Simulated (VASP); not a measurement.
Level of theory: PW91 GGA, VASP's PBE PAW potentials (set 64) (plane waves; VASP 6.6.1).

VASP input:

**KPOINTS**
```
Automatic mesh
0
G
  7 7 4
0 0 0
```

**INCAR**
```
SYSTEM = SnS2
PREC = Accurate; ENCUT = 520; LREAL = .False.
LASPH = .True.
EDIFF = 1E-7; NELM = 100; ALGO = Normal
LMAXMIX = 4
ISMEAR = 0; SIGMA = 0.05
GGA = 91
IBRION = 2; NSW = 30; ISIF = 4
EDIFFG = -0.01
LWAVE = .False.; LCHARG = .False.
```

POSCAR:
```
SnS2
1
    1.8139074086    -3.1417800735     0.0000000000
    1.8139074086     3.1417800735     0.0000000000
    0.0000000000     0.0000000000     6.5982261726
Sn S
1 2
Direct
  0.0000000000   0.0000000000   0.0000000000
  0.3333330000   0.6666670000   0.2193004981
  0.6666670000   0.3333330000   0.7806995019
```

POTCAR, in this order: Sn_d S (PBE.64 set). Program: vasp_std.

Without a dispersion term in the relaxation, distances and binding between the weakly bound layers, chains or molecules are unreliable, and so is what depends on them.

Predict the energy per atom (σ→0).

- energy per atom (σ→0): -4.421 eV/atom

OSZICAR:
```
...
   6 F= -.13263978E+02 E0= -.13263978E+02  d E =-.157384E-01
       N       E                     dE             d eps       ncg     rms          rms(c)
DAV:   1    -0.132639851899E+02   -0.68188E-05   -0.30204E-03   956   0.281E-01    0.243E-02
DAV:   2    -0.132639972273E+02   -0.12037E-04   -0.15980E-04  1219   0.103E-01    0.952E-03
DAV:   3    -0.132639959594E+02    0.12679E-05   -0.37660E-06  1264   0.184E-02    0.693E-03
DAV:   4    -0.132639956288E+02    0.33059E-06   -0.19918E-06  1229   0.125E-02    0.277E-03
DAV:   5    -0.132639956590E+02   -0.30191E-07   -0.24972E-07   834   0.496E-03
   7 F= -.13263996E+02 E0= -.13263996E+02  d E =-.172037E-04
```

The compound is SnS2 in the 1T layered structure. This cell is one point of a volume scan, at 0.94 of the reference volume. Symmetry was kept, so distortions that lower it aren't found.
